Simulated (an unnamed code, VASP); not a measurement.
## Cross-check of PtS2 between VASP and the unnamed code

Wanted: the spread between two codes on one cell, functional and k mesh. The cell is taken from a series of runs on this material, whose earlier steps may have relaxed, scaled, displaced or heated it; both programs get it as it stands.

Calculated with the unnamed code; plane waves, with VASP 6.6.1 beside it; PBEsol.

## 1. Starting point

The cell holds 3 atoms: 1 Pt and 2 S. Its edges and angles: a = 3.500 Å, b = 3.527 Å, c = 29.504 Å, α = 90.0°, β = 90.0°, γ = 119.8°. Vacuum lies along c.

## 2. VASP: zone-centre phonons, PBEsol, pair 1

Second derivatives magnify differences that forces hide, and they need a tight electronic threshold.

Lines of VASP's logs that name or quote its potential files are left out.

INCAR reads:

```
SYSTEM = PtS2
PREC = Accurate
ENCUT = 500
EDIFF = 1E-08
NELM = 120
ISMEAR = 0
SIGMA = 0.01
LREAL = .FALSE.
ALGO = Normal
GGA = PS
NBANDS = 17
LASPH = .TRUE.
LORBIT = 11
LWAVE = .FALSE.
LCHARG = .FALSE.
ISIF = 2
IBRION = 8
GGA_COMPAT = .FALSE.
EFERMI = MIDGAP
NELMDL = -8
KPAR = 2
```

POSCAR reads:

```
PtS2
1.0
    3.5004901983      0.0000000000      0.0000000000
   -1.7502450992      3.0621347853      0.0000000000
    0.0000000000      0.0000000000     29.5040000000
Pt S
1 2
Direct
    0.0000000000      0.0000000000      0.3389370933
    0.3322278374      0.6644556748      0.3805322136
    0.6677721626      0.3355443252      0.2973419730
```

KPOINTS reads:

```
Automatic mesh
0
Gamma
9 9 1
0 0 0
```

PAW data sets: Pt and S (PBE family, release 64).

Run with:

```sh
> mpirun -np 2 vasp_std
```

Numbers of over 12 decimals in the logs are rounded to 6 here.

Log:

```text
[banner, memory and clock lines left out]
running    2 mpi-ranks, on    1 nodes
 distrk:  each k-point on    1 cores,    2 groups
 distr:  one band on    1 cores,    1 groups

 POSCAR found type information on POSCAR PtS
 POSCAR found :  2 types and       3 ions
|                                                                             |
|               ----> ADVICE to this user running VASP <----                  |
|                                                                             |
|     You enforced a specific xc type in the INCAR file but a different       |
|     [... a line on the potential file left out ...]
|     I HOPE YOU KNOW WHAT YOU ARE DOING!                                     |
|                                                                             |

 LDA part: xc-table for (Slater+PW92), standard interpolation
 POSCAR, INCAR and KPOINTS ok, starting setup
 FFT: planning ... GRIDC
 FFT: planning ... GRID_SOFT
 FFT: planning ... GRID
 WAVECAR not read
 entering main loop
       N       E                     dE             d eps       ncg     rms          rms(c)
DAV:   1     0.176192853732E+03    0.17619E+03   -0.68928E+03   850   0.885E+02
DAV:   2     0.183384743265E+01   -0.17436E+03   -0.16396E+03  1395   0.169E+02
DAV:   3    -0.179592560687E+02   -0.19793E+02   -0.19690E+02  1094   0.723E+01
DAV:   4    -0.183092898517E+02   -0.35003E+00   -0.34959E+00  1178   0.116E+01
DAV:   5    -0.183171411680E+02   -0.78513E-02   -0.78501E-02  1219   0.163E+00
DAV:   6    -0.183173691839E+02   -0.22802E-03   -0.22799E-03  1255   0.260E-01
DAV:   7    -0.183173786171E+02   -0.94331E-05   -0.94331E-05  1232   0.469E-02
DAV:   8    -0.183173791641E+02   -0.54699E-06   -0.54696E-06  1296   0.101E-02    0.186E+01
DAV:   9    -0.171727277490E+02    0.11447E+01   -0.72616E+00  1015   0.250E+01    0.114E+01
DAV:  10    -0.170243775472E+02    0.14835E+00   -0.19962E+00   952   0.142E+01    0.438E+00
DAV:  11    -0.169407899903E+02    0.83588E-01   -0.17342E-01  1031   0.429E+00    0.973E-01
DAV:  12    -0.169361827170E+02    0.46073E-02   -0.36695E-02  1152   0.159E+00    0.282E-01
DAV:  13    -0.169363690980E+02   -0.18638E-03   -0.19936E-03  1084   0.313E-01    0.342E-01
DAV:  14    -0.169365483812E+02   -0.17928E-03   -0.78210E-04  1103   0.251E-01    0.389E-01
[...]
DAV:  30    -0.169365184868E+02   -0.84195E-06   -0.15198E-08   908   0.446E-04    0.666E-04
DAV:  31    -0.169365186986E+02   -0.21180E-06   -0.33567E-09  1016   0.291E-04    0.209E-04
DAV:  32    -0.169365189074E+02   -0.20880E-06   -0.17250E-09   910   0.174E-04    0.358E-04
DAV:  33    -0.169365189881E+02   -0.80774E-07   -0.95106E-10   915   0.136E-04    0.965E-05
DAV:  34    -0.169365190459E+02   -0.57715E-07   -0.36198E-10   852   0.931E-05    0.237E-05
DAV:  35    -0.169365190931E+02   -0.47257E-07   -0.20632E-10   860   0.539E-05    0.277E-05
DAV:  36    -0.169365191088E+02   -0.15647E-07    0.13144E-10   866   0.278E-05    0.104E-05
DAV:  37    -0.169365191168E+02   -0.80058E-08    0.16508E-10   826   0.225E-05
   1 F= -.16936519E+02 E0= -.16936519E+02  d E =0.000000E+00
 Linear response reoptimize wavefunctions to high precision
DAV:   1    -0.169365191179E+02   -0.11737E-08    0.19527E-10   886   0.764E-06
DAV:   2    -0.169365191180E+02   -0.48203E-10    0.19334E-10   937   0.243E-06
 Linear response DOF=           6
 Linear response progress:
  Degree of freedom:   1/  6
       N       E                     dE             d eps       ncg     rms          rms(c)
[...]
RMM:   9    -0.242466260966E+00    0.14846E-05    0.28522E-08  1536   0.496E-04    0.106E-04
RMM:  10    -0.242466507359E+00   -0.24639E-06    0.14723E-08  1531   0.152E-04    0.561E-05
RMM:  11    -0.242466814570E+00   -0.30721E-06   -0.75991E-08  1568   0.560E-05    0.294E-05
RMM:  12    -0.242467126648E+00   -0.31208E-06   -0.85394E-08  1523   0.526E-05    0.377E-06
RMM:  13    -0.242467192509E+00   -0.65860E-07   -0.75624E-08  1620   0.206E-05    0.355E-06
RMM:  14    -0.242467167486E+00    0.25022E-07    0.22085E-09  1504   0.106E-05    0.168E-06
RMM:  15    -0.242467157439E+00    0.10047E-07   -0.11147E-08  1523   0.994E-06    0.174E-07
RMM:  16    -0.242467159844E+00   -0.24044E-08   -0.17194E-08  1187   0.846E-06    0.191E-07
 first order change of Fermi-energy   0.75593E-03
 force on displaced ion       1 direction 1 : -18.823   0.000   0.000
 Linear response progress:
  Degree of freedom:   2/  6
       N       E                     dE             d eps       ncg     rms          rms(c)
RMM:   1    -0.251547936616E+00   -0.25155E+00   -0.24624E-01  1574   0.337E+00
RMM:   2    -0.242447074993E+00    0.91009E-02   -0.86013E-03  1352   0.567E-01    0.246E-01
RMM:   3    -0.242075801493E+00    0.37127E-03   -0.64350E-04  1325   0.152E-01    0.149E-01
RMM:   4    -0.242618469927E+00   -0.54267E-03   -0.10565E-03  1393   0.176E-01    0.277E-02
RMM:   5    -0.242582202042E+00    0.36268E-04   -0.88737E-05  1471   0.590E-02    0.110E-02
RMM:   6    -0.242599654651E+00   -0.17453E-04   -0.75597E-06  1522   0.160E-02    0.335E-03
RMM:   7    -0.242597441519E+00    0.22131E-05   -0.13709E-06  1515   0.636E-03    0.112E-03
RMM:   8    -0.242586131074E+00    0.11310E-04   -0.12593E-07  1523   0.195E-03    0.753E-04
[...]
RMM:   8    -0.289225970884E+00    0.18973E-04   -0.76028E-07  1502   0.538E-03    0.102E-03
RMM:   9    -0.289221482860E+00    0.44880E-05   -0.16204E-07  1508   0.166E-03    0.307E-04
RMM:  10    -0.289222186463E+00   -0.70360E-06   -0.12845E-07  1551   0.390E-04    0.256E-04
RMM:  11    -0.289223057886E+00   -0.87142E-06   -0.24842E-07  1533   0.461E-04    0.137E-04
RMM:  12    -0.289223005568E+00    0.52318E-07   -0.58002E-07  1606   0.339E-04    0.148E-04
RMM:  13    -0.289222420745E+00    0.58482E-06   -0.23201E-07  1617   0.376E-04    0.418E-05
RMM:  14    -0.289222548769E+00   -0.12802E-06   -0.53676E-07  1599   0.127E-04    0.307E-05
RMM:  15    -0.289222613421E+00   -0.64652E-07    0.17359E-07  1608   0.683E-05    0.177E-05
RMM:  16    -0.289222681664E+00   -0.68243E-07   -0.73865E-08  1624   0.534E-05    0.123E-05
RMM:  17    -0.289222748715E+00   -0.67051E-07    0.21124E-08  1620   0.361E-05    0.168E-05
RMM:  18    -0.289222672740E+00    0.75974E-07   -0.26628E-08  1621   0.270E-05    0.495E-06
RMM:  19    -0.289222635042E+00    0.37698E-07   -0.34295E-08  1595   0.143E-05    0.377E-06
RMM:  20    -0.289222645203E+00   -0.10161E-07   -0.65039E-09  1516   0.118E-05    0.216E-06
RMM:  21    -0.289222652306E+00   -0.71028E-08    0.12061E-08  1480   0.885E-06    0.972E-07
 first order change of Fermi-energy   0.15282E-03
 force on displaced ion       1 direction 3 :  -0.000   0.034 -18.933
 Linear response progress:
  Degree of freedom:   4/  6
       N       E                     dE             d eps       ncg     rms          rms(c)
RMM:   1    -0.984442358328E-01   -0.98444E-01    0.18735E-02  3394   0.205E+00
RMM:   2    -0.966499599318E-01    0.17943E-02   -0.28326E-03  2317   0.329E-01    0.157E-01
RMM:   3    -0.967383813902E-01   -0.88421E-04   -0.11969E-04  2274   0.689E-02    0.856E-02
RMM:   4    -0.969065532111E-01   -0.16817E-03   -0.47059E-05  2410   0.392E-02    0.109E-02
RMM:   5    -0.968832513561E-01    0.23302E-04   -0.20088E-06  2504   0.855E-03    0.437E-03
RMM:   6    -0.968632790837E-01    0.19972E-04   -0.39962E-07  2502   0.321E-03    0.127E-03
RMM:   7    -0.968701895361E-01   -0.69105E-05   -0.43134E-08  2479   0.114E-03    0.293E-04
RMM:   8    -0.968705325877E-01   -0.34305E-06    0.10198E-07  2549   0.308E-04    0.864E-05
RMM:   9    -0.968704274215E-01    0.10517E-06    0.21562E-07  2575   0.893E-05    0.468E-05
RMM:  10    -0.968703684607E-01    0.58961E-07    0.25483E-08  2478   0.838E-05    0.997E-06
RMM:  11    -0.968704519244E-01   -0.83464E-07   -0.76496E-10  2656   0.235E-05    0.617E-06
RMM:  12    -0.968704826998E-01   -0.30775E-07    0.27739E-08  2536   0.143E-05    0.372E-06
RMM:  13    -0.968705015537E-01   -0.18854E-07    0.44094E-08  2406   0.147E-05    0.744E-07
RMM:  14    -0.968704994523E-01    0.21014E-08    0.25514E-08  2312   0.107E-05    0.464E-07
 first order change of Fermi-energy  -0.59665E-03
 force on displaced ion       2 direction 1 : -10.052   0.003   0.000
 Linear response progress:
  Degree of freedom:   5/  6
       N       E                     dE             d eps       ncg     rms          rms(c)
RMM:   1    -0.988896524842E-01   -0.98890E-01    0.17627E-02  2068   0.205E+00
RMM:   2    -0.969025795221E-01    0.19871E-02   -0.28650E-03  1414   0.330E-01    0.158E-01
RMM:   3    -0.969867084867E-01   -0.84129E-04   -0.12030E-04  1387   0.694E-02    0.862E-02
RMM:   4    -0.971571542289E-01   -0.17045E-03   -0.49785E-05  1476   0.398E-02    0.111E-02
RMM:   5    -0.971339406427E-01    0.23214E-04   -0.29760E-06  1549   0.920E-03    0.476E-03
RMM:   6    -0.971160547558E-01    0.17886E-04   -0.33429E-07  1536   0.397E-03    0.194E-03
RMM:   7    -0.971140707023E-01    0.19841E-05   -0.91412E-08  1537   0.127E-03    0.801E-04
RMM:   8    -0.971196929715E-01   -0.56223E-05    0.13057E-08  1506   0.856E-04    0.179E-04
RMM:   9    -0.971196341720E-01    0.58799E-07   -0.38411E-09  1577   0.207E-04    0.762E-05
RMM:  10    -0.971193907125E-01    0.24346E-06   -0.47860E-08  1526   0.916E-05    0.174E-05
RMM:  11    -0.971195096715E-01   -0.11896E-06   -0.71277E-08  1588   0.373E-05    0.755E-06
RMM:  12    -0.971195526916E-01   -0.43020E-07    0.46030E-08  1600   0.164E-05    0.487E-06
RMM:  13    -0.971195792517E-01   -0.26560E-07    0.48766E-08  1504   0.171E-05    0.118E-06
RMM:  14    -0.971195796661E-01   -0.41435E-09    0.54115E-08  1503   0.109E-05    0.596E-07
 first order change of Fermi-energy  -0.79584E+00
 force on displaced ion       2 direction 2 :   0.000  -9.897   0.028
 Linear response progress:
  Degree of freedom:   6/  6
       N       E                     dE             d eps       ncg     rms          rms(c)
RMM:   1    -0.146156301574E+00   -0.14616E+00   -0.22350E-03  2012   0.199E+00
RMM:   2    -0.142849320485E+00    0.33070E-02   -0.27609E-03  1411   0.336E-01    0.257E-01
RMM:   3    -0.142625773731E+00    0.22355E-03   -0.29851E-04  1513   0.906E-02    0.154E-01
RMM:   4    -0.142573960332E+00    0.51813E-04   -0.14473E-04  1529   0.679E-02    0.373E-02
RMM:   5    -0.142592072519E+00   -0.18112E-04   -0.53687E-05  1531   0.368E-02    0.131E-02
RMM:   6    -0.142608279852E+00   -0.16207E-04   -0.33767E-06  1523   0.873E-03    0.534E-03
RMM:   7    -0.142614613657E+00   -0.63338E-05   -0.10106E-07  1543   0.352E-03    0.196E-03
RMM:   8    -0.142616851718E+00   -0.22381E-05   -0.96446E-08  1534   0.149E-03    0.700E-04
RMM:   9    -0.142616758044E+00    0.93673E-07    0.26390E-08  1531   0.100E-03    0.370E-04
RMM:  10    -0.142618974898E+00   -0.22169E-05    0.10979E-07  1571   0.318E-04    0.183E-04
RMM:  11    -0.142623568796E+00   -0.45939E-05    0.34289E-07  1545   0.537E-04    0.885E-05
RMM:  12    -0.142624040344E+00   -0.47155E-06    0.10220E-06  1619   0.212E-04    0.648E-05
RMM:  13    -0.142624929884E+00   -0.88954E-06   -0.66414E-07  1591   0.236E-04    0.283E-05
RMM:  14    -0.142625160840E+00   -0.23096E-06   -0.12307E-06  1654   0.142E-04    0.285E-05
RMM:  15    -0.142625252861E+00   -0.92021E-07   -0.14823E-07  1638   0.718E-05    0.159E-05
RMM:  16    -0.142625250970E+00    0.18916E-08   -0.19910E-07  1649   0.609E-05    0.636E-06
RMM:  17    -0.142625271425E+00   -0.20456E-07   -0.25758E-07  1644   0.374E-05    0.489E-06
RMM:  18    -0.142625295581E+00   -0.24155E-07   -0.28422E-08  1594   0.314E-05    0.216E-06
RMM:  19    -0.142625297554E+00   -0.19730E-08   -0.31747E-08  1507   0.175E-05    0.169E-06
 first order change of Fermi-energy  -0.25835E+00
 force on displaced ion       2 direction 3 :  -0.000   0.030 -11.457
 Linear response finished
```

From OUTCAR (step 2):

```text
ion  position               nearest neighbor table
   1  0.000  0.000  0.339-   3 2.37   2 2.37   3 2.37   2 2.37   3 2.38   2 2.38
   2  0.332  0.664  0.381-   1 2.37   1 2.37   1 2.38
   3  0.668  0.336  0.297-   1 2.37   1 2.37   1 2.38

  LATTYP: Found a base centered orthorhombic cell.
 ALAT       =     3.5004901983
 B/A-ratio  =     1.7495462703
 C/A-ratio  =     8.4285338134

 Subroutine GETGRP returns: Found  4 space group operations
 (whereof  2 operations were pure point group operations)

The static configuration has the point symmetry C_1h.
 The point group associated with its full space group is C_2h.

 Found     25 irreducible k-points:

   k-points           NKPTS =     25   k-points in BZ     NKDIM =     25   number of bands    NBANDS=     17

   dimension x,y,z NGX =    28 NGY =   28 NGZ =  216
   dimension x,y,z NGXF=    56 NGYF=   56 NGZF=  432

   ENCUT  =  500.0 eV  36.75 Ry    6.06 a.u.   6.38  6.43 53.79*2*pi/ulx,y,z

   NELECT =      22.0000    total number of electrons

 k-points in reciprocal lattice and weights: Automatic mesh
   0.00000000  0.00000000  0.00000000       0.012
   0.11111111  0.00000000  0.00000000       0.049
   0.22222222  0.00000000  0.00000000       0.049
   0.33333333  0.00000000  0.00000000       0.049
   0.44444444  0.00000000  0.00000000       0.049
   0.00000000  0.11111111  0.00000000       0.025
   0.11111111  0.11111111  0.00000000       0.049
   0.22222222  0.11111111  0.00000000       0.049
   0.33333333  0.11111111  0.00000000       0.049
[...]
0.00000000  0.44444444  0.00000000       0.025
   0.11111111  0.44444444  0.00000000       0.025

 average (electrostatic) potential at core
       1 -78.2385       2 -95.4054       3 -95.4054

  Total        0.4723371      0.0409735     -0.0844556     -0.0000000      0.0003946     -0.0000000
  in kB        2.3929221      0.2075770     -0.4278633     -0.0000000      0.0019990     -0.0000000
  external PRESSURE =       0.7242119 kB  Pullay stress =       0.0000000 kB

  energy-cutoff  :      500.00
  volume of cell :      316.25
      direct lattice vectors                 reciprocal lattice vectors
     3.500490198  0.000000000  0.000000000     0.285674275  0.163284778  0.000000000
    -1.750245099  3.062134785  0.000000000     0.000000000  0.326569557  0.000000000
     0.000000000  0.000000000 29.504000000     0.000000000  0.000000000  0.033893709

 POSITION                                       TOTAL-FORCE (eV/Angst)
 -----------------------------------------------------------------------------------
      0.00000      0.00000     10.00000         0.000000      0.000000      0.000000
     -0.00000      2.03465     11.22722        -0.000000      0.000127     -0.022328
      1.75025      1.02748      8.77278         0.000000     -0.000127      0.022328
 -----------------------------------------------------------------------------------
    total drift:                               -0.000000     -0.000000     -0.000017

 Eigenvectors and eigenvalues of the dynamical matrix
 ----------------------------------------------------

   1 f  =   10.123632 THz    63.608654 2PiTHz  337.688006 cm-1    41.867958 meV
             X         Y         Z           dx          dy          dz
      0.000000  0.000000 10.000000     0.000000   -0.000000    0.000000
     -0.000000  2.034653 11.227222    -0.000000    0.010457   -0.707029
      1.750245  1.027482  8.772778     0.000000   -0.010457    0.707029

   2 f  =    9.792481 THz    61.527975 2PiTHz  326.642018 cm-1    40.498430 meV
             X         Y         Z           dx          dy          dz
      0.000000  0.000000 10.000000    -0.000000    0.033460   -0.496252
     -0.000000  2.034653 11.227222     0.000000   -0.041244    0.612051
      1.750245  1.027482  8.772778     0.000000   -0.041244    0.612051

   3 f  =    9.761230 THz    61.331616 2PiTHz  325.599582 cm-1    40.369185 meV
             X         Y         Z           dx          dy          dz
      0.000000  0.000000 10.000000    -0.497491    0.000000    0.000000
     -0.000000  2.034653 11.227222     0.613393   -0.000000   -0.000000
      1.750245  1.027482  8.772778     0.613393   -0.000000   -0.000000

   4 f  =    9.666075 THz    60.733741 2PiTHz  322.425557 cm-1    39.975656 meV
             X         Y         Z           dx          dy          dz
      0.000000  0.000000 10.000000     0.000000    0.496222    0.033396
     -0.000000  2.034653 11.227222    -0.000000   -0.612063   -0.041270
      1.750245  1.027482  8.772778    -0.000000   -0.612063   -0.041270

   5 f  =    9.029200 THz    56.732136 2PiTHz  301.181687 cm-1    37.341753 meV
             X         Y         Z           dx          dy          dz
      0.000000  0.000000 10.000000    -0.000000    0.000000    0.000000
     -0.000000  2.034653 11.227222    -0.707107    0.000000    0.000000
      1.750245  1.027482  8.772778     0.707107   -0.000000   -0.000000

   6 f  =    8.973811 THz    56.384120 2PiTHz  299.334127 cm-1    37.112685 meV
             X         Y         Z           dx          dy          dz
      0.000000  0.000000 10.000000     0.000000   -0.000000   -0.000000
     -0.000000  2.034653 11.227222    -0.000000   -0.707029   -0.010457
      1.750245  1.027482  8.772778     0.000000    0.707029    0.010457

   7 f/i=    0.000128 THz     0.000804 2PiTHz    0.004268 cm-1     0.000529 meV
             X         Y         Z           dx          dy          dz
      0.000000  0.000000 10.000000     0.000000   -0.610836    0.616018
     -0.000000  2.034653 11.227222     0.000000   -0.247647    0.249743
      1.750245  1.027482  8.772778     0.000000   -0.247647    0.249743

   8 f/i=    0.000911 THz     0.005722 2PiTHz    0.030378 cm-1     0.003766 meV
             X         Y         Z           dx          dy          dz
      0.000000  0.000000 10.000000     0.000000   -0.616055   -0.610852
     -0.000000  2.034653 11.227222     0.000000   -0.249697   -0.247627
      1.750245  1.027482  8.772778     0.000000   -0.249697   -0.247627

   9 f/i=    0.000969 THz     0.006089 2PiTHz    0.032326 cm-1     0.004008 meV
             X         Y         Z           dx          dy          dz
      0.000000  0.000000 10.000000     0.867469    0.000000    0.000000
     -0.000000  2.034653 11.227222     0.351779    0.000000    0.000000
      1.750245  1.027482  8.772778     0.351779    0.000000    0.000000

 ELASTIC MODULI CONTR FROM IONIC RELAXATION (kBar)
 Direction    XX          YY          ZZ          XY          YZ          ZX
 --------------------------------------------------------------------------------
 XX        -196.3353    -98.1466   -173.3843      0.0000     91.9451     -0.0000
 YY         -98.1466   -188.3917   -171.9271      0.0000    -85.9995      0.0000
 ZZ        -173.3843   -171.9271   -205.2817      0.0000      0.4511     -0.0000
 XY           0.0000      0.0000      0.0000    -52.0052      0.0000     88.4663
 YZ          91.9451    -85.9995      0.4511      0.0000   -168.0436      0.0000
 ZX          -0.0000      0.0000     -0.0000     88.4663      0.0000   -150.4907
 --------------------------------------------------------------------------------
```

(Continued in part 2 of 3.)

[Lines on the potential files, build, host, timing and source positions are cut from VASP's logs without a mark.]

[Logs are printed without paths, hosts, clocks, repeated set-up lines and the standing remarks that a program may print on its own settings, such as how far it seeks lower states.]

[Hosts, paths, dates, database ids (printed as entryN), source tags and the programs' standing remarks are cut or masked in the printed files.]

[VASP runs that did not converge can be left out without a line of their own.]
